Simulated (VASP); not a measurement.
## ZrCl4: single point with PBE

Crystal: ZrCl4.

```
CELL_PARAMETERS angstrom
-3.85077 3.85077 3.85077
3.85077 -3.85077 3.85077
3.85077 3.85077 -3.85077
ATOMIC_POSITIONS crystal
Zr 0.00000 0.00000 0.00000
Cl 0.65058 0.65058 0.65058
Cl 0.00000 0.00000 0.34942
Cl 0.00000 0.34942 0.00000
Cl 0.34942 0.00000 0.00000
```

The cell was built by a generator and needn't be a form met in nature.

```
Program             : VASP 6.6.1
Task                : single point
Functional          : PBE
Potentials or basis : VASP PAW PBE potentials, release 64 (Zr_sv, Cl)
Cutoff              : 520 eV
k mesh              : 4 × 4 × 4
Occupations         : gaussian, width 0.02 eV
Spin                : no spin polarisation
```

```json
{
 "Pressure": "0.0 GPa",
 "Largest force": "0.005 eV/Å",
 "Band gap on the k mesh": "4.49 eV, direct"
}
```

Forces in eV/Å, atoms in the order of the input:
```
Zr   0.000  0.000  0.000
Cl   0.003  0.003  0.003
Cl  -0.003 -0.003  0.003
Cl  -0.003  0.003 -0.003
Cl   0.003 -0.003 -0.003
```

Levels at points of the mesh, in eV from the valence-band top:
```csv
k point,band 16,band 17,band 18,band 19,band 20,band 21,band 22,band 23,band 24,band 25
"(0.00, 0.00, 0.00)",-0.75,-0.75,-0.41,-0.41,-0.41,4.63,4.63,5.20,5.20,5.20
"(0.50, 0.00, 0.00)",-0.61,-0.51,-0.30,-0.19,-0.09,4.57,4.58,5.15,5.39,5.78
"(0.50, 0.50, 0.50)",-0.47,-0.47,0.00,0.00,0.00,4.49,4.49,5.75,5.75,5.75
```

Wall time 41 s on 1 thread of Intel(R) Xeon(R) Platinum 8488C (Sapphire Rapids) (shared host), peak memory 0.34 GiB.

A k mesh can miss the band edges. A hybrid or GW would open this gap; PBE tends to underestimate it.
